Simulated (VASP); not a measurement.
Here is the system:

```
CELL_PARAMETERS angstrom
      2.03510    -3.52490     0.00000
      2.03510     3.52490     0.00000
      0.00000     0.00000     5.58321
ATOMIC_POSITIONS crystal
  Mn 0.00000 0.00000 0.50000
  Mn 0.00000 0.00000 0.00000
  Sb 0.33333 0.66667 0.25000
  Sb 0.66667 0.33333 0.75000
```
Starting moments (μB, in the order of the record's atoms Mn Mn Sb Sb): 3.3 3.3 -0.1 -0.1.

The numbers are results of revTPSS meta-GGA, VASP's PBE PAW potentials (set 64) (plane waves; VASP), not measurements. Run with 520 eV cut-off, 9×9×6 Γ-centred mesh, first-order Methfessel-Paxton smearing of 0.10 eV, potentials Mn_pv Sb.

Give the stress tensor in GPa (positive for a compressed cell).

```
-2.11   0.00   0.00
 0.00  -2.11   0.00
 0.00   0.00  -2.16
```
The pressure is its mean diagonal, -2.13 GPa.

The compound is MnSb in the NiAs type structure. This cell is one point of a volume scan, at 1.03 of the reference volume.
